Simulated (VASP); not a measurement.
Level of theory: revPBE GGA, VASP's PBE PAW potentials (set 64) (plane waves; VASP).

The input files of a VASP run:

### POSCAR
```
CuI
6.2831360
  0.0000000000   0.4999999680   0.4999999680
  0.4999999680   0.0000000000   0.4999999680
  0.4999999680   0.4999999680   0.0000000000
Cu I
1 1
direct
  0.0000000000   0.0000000000   0.0000000000
  0.2500000000   0.2500000000   0.2500000000
```

### KPOINTS
```
Automatic
0
gamma
 8 8 8
0 0 0
```

INCAR:
```
ALGO  =  Normal
EDIFF  =  1E-7
ENCUT  =  520
GGA  =  RE
ISIF  =  2
ISMEAR  =  0
LASPH  =  .True.
LCHARG  =  .False.
LMAXMIX  =  4
LREAL  =  .False.
LWAVE  =  .False.
NELM  =  100
PREC  =  Accurate
SIGMA  =  0.05
SYSTEM  =  CuI
```

POTCAR, in this order: Cu I (PBE.64 set). Program: vasp_std.

The run wrote:

### OUTCAR
```
 ion  position               nearest neighbor table
   1  0.000  0.000  0.000-   2 2.72   2 2.72   2 2.72   2 2.72
   2  0.250  0.250  0.250-   1 2.72   1 2.72   1 2.72   1 2.72
  LATTYP: Found a face centered cubic cell.
 ALAT       =     6.2831355984
 Subroutine PRICEL returns:
 Original cell was already a primitive cell.
 Subroutine GETGRP returns: Found 24 space group operations
The static configuration has the point symmetry T_d .
The dynamic configuration has the point symmetry T_d .
 Subroutine INISYM returns: Found 24 space group operations
 Subroutine IBZKPT returns following result:
 Found     29 irreducible k-points:

 Following reciprocal coordinates:
            Coordinates               Weight
  0.000000  0.000000  0.000000      1.000000
  0.125000  0.000000  0.000000      8.000000
  0.250000  0.000000  0.000000      8.000000
  0.375000  0.000000  0.000000      8.000000
  0.500000  0.000000  0.000000      4.000000
  0.125000  0.125000  0.000000      6.000000
  0.250000  0.125000  0.000000     24.000000
  0.375000  0.125000  0.000000     24.000000
  0.500000  0.125000  0.000000     24.000000
 -0.375000  0.125000  0.000000     24.000000
 -0.250000  0.125000  0.000000     24.000000
 -0.125000  0.125000  0.000000     12.000000
  0.250000  0.250000  0.000000      6.000000
  0.375000  0.250000  0.000000     24.000000
  0.500000  0.250000  0.000000     24.000000
 -0.375000  0.250000  0.000000     24.000000
 -0.250000  0.250000  0.000000     12.000000
  0.375000  0.375000  0.000000      6.000000
  0.500000  0.375000  0.000000     24.000000
 -0.375000  0.375000  0.000000     12.000000
  0.500000  0.500000  0.000000      3.000000
  0.375000  0.250000  0.125000     24.000000
  0.500000  0.250000  0.125000     48.000000
 -0.375000  0.250000  0.125000     24.000000
  0.500000  0.375000  0.125000     24.000000
 -0.375000  0.375000  0.125000     48.000000
 -0.250000  0.375000  0.125000     24.000000
 -0.375000  0.500000  0.125000     12.000000
 -0.250000  0.500000  0.250000      6.000000
   k-points           NKPTS =     29   k-points in BZ     NKDIM =     29   number of bands    NBANDS=     13
   number of dos      NEDOS =    301   number of ions     NIONS =      2
   total plane-waves  NPLWV =  46656
   dimension x,y,z NGX =    36 NGY =   36 NGZ =   36
   dimension x,y,z NGXF=    72 NGYF=   72 NGZF=   72
   ions per type =               1   1
   PREC   = accura    normal or accurate (medium, high low for compatibility)
   ISTART =      0    job   : 0-new  1-cont  2-samecut
   ICHARG =      2    charge: 1-file 2-atom 10-const
   ISPIN  =      1    spin polarized calculation?
   LNONCOLLINEAR =      F non collinear calculations
   LSORBIT =      F    spin-orbit coupling
   INIWAV =      1    electr: 0-lowe 1-rand  2-diag
   ENCUT  =  520.0 eV  38.22 Ry    6.18 a.u.   8.26  8.26  8.26*2*pi/ulx,y,z
   NELM   =    100;   NELMIN=  2; NELMDL= -5     # of ELM steps
   EDIFF  = 0.1E-06   stopping-criterion for ELM
   LREAL  =      F    real-space projection
   NLSPLINE    = F    spline interpolate recip. space projectors
   LMAXMIX     =    4 max onsite mixed and CHGCAR
   VOSKOWN=      0    Vosko Wilk Nusair interpolation
   EDIFFG = 0.1E-05   stopping-criterion for IOM
   NSW    =      0    number of steps for IOM
   NBLOCK =      1;   KBLOCK =      1    inner block; outer block
   IBRION =     -1    ionic relax: 0-MD 1-quasi-New 2-CG
   NFREE  =      0    steps in history (QN), initial steepest desc. (CG)
   ISIF   =      2    stress and relaxation
   ISYM   =      2    0-nonsym 1-usesym 2-fastsym
   TEIN   =    0.0    initial temperature
   TEBEG  =    0.0;   TEEND  =   0.0 temperature during run
   SMASS  =  -3.00    Nose mass-parameter (am)
...
```

OSZICAR:
```
       N       E                     dE             d eps       ncg     rms          rms(c)
DAV:   1     0.106433658825E+03    0.10643E+03   -0.77749E+03   754   0.142E+03
DAV:   2     0.286423626797E+01   -0.10357E+03   -0.96805E+02   759   0.261E+02
DAV:   3    -0.477488156408E+01   -0.76391E+01   -0.75262E+01  1032   0.818E+01
DAV:   4    -0.505820035525E+01   -0.28332E+00   -0.28320E+00   896   0.142E+01
DAV:   5    -0.506574918963E+01   -0.75488E-02   -0.75487E-02  1071   0.228E+00    0.423E+00
DAV:   6    -0.500784133561E+01    0.57908E-01   -0.21529E+00   832   0.400E+01    0.276E+00
DAV:   7    -0.493028993609E+01    0.77551E-01   -0.49571E-01   809   0.231E+01    0.150E+00
DAV:   8    -0.493426430766E+01   -0.39744E-02   -0.29233E-02  1146   0.221E+00    0.360E-01
DAV:   9    -0.493316135421E+01    0.11030E-02   -0.89100E-03   993   0.285E+00    0.898E-02
DAV:  10    -0.493354624850E+01   -0.38489E-03   -0.81194E-04   764   0.252E-01    0.187E-02
DAV:  11    -0.493358757596E+01   -0.41327E-04   -0.64135E-05  1031   0.137E-01    0.157E-02
DAV:  12    -0.493359788152E+01   -0.10306E-04   -0.38802E-05   772   0.988E-02    0.867E-03
DAV:  13    -0.493359871477E+01   -0.83325E-06   -0.84648E-07  1084   0.913E-03    0.136E-03
DAV:  14    -0.493359888208E+01   -0.16732E-06   -0.79303E-08   590   0.338E-03    0.485E-04
DAV:  15    -0.493359894333E+01   -0.61251E-07   -0.99526E-08   664   0.332E-03
   1 F= -.49335989E+01 E0= -.49335989E+01  d E =-.919023E-12
```

**OUTCAR**
```
------------------------ aborting loop because EDIFF is reached ----------------------------------------
  FORCE on cell =-STRESS in cart. coord.  units (eV):
  Direction    XX          YY          ZZ          XY          YZ          ZX
  --------------------------------------------------------------------------------------
  Total       -0.6338464     -0.6338464     -0.6338464     -0.0000000      0.0000000      0.0000000
  in kB      -16.3766585    -16.3766585    -16.3766585     -0.0000000      0.0000000      0.0000000
  external PRESSURE =     -16.3766585 kB  Pullay stress =       0.0000000 kB
  volume of cell :       62.01
      direct lattice vectors                 reciprocal lattice vectors
     0.000000000  3.141567799  3.141567799    -0.159156202  0.159156202  0.159156202
     3.141567799  0.000000000  3.141567799     0.159156202 -0.159156202  0.159156202
     3.141567799  3.141567799  0.000000000     0.159156202  0.159156202 -0.159156202
  FREE ENERGIE OF THE ION-ELECTRON SYSTEM (eV)
  ---------------------------------------------------
  free  energy   TOTEN  =        -4.9335989433 eV

  energy  without entropy=       -4.9335989433  energy(sigma->0) =       -4.93359894
```
(Selected blocks of OUTCAR.)

The compound is CuI in the zinc blende structure. This cell is one point of a volume scan, at 1.06 of the reference volume.
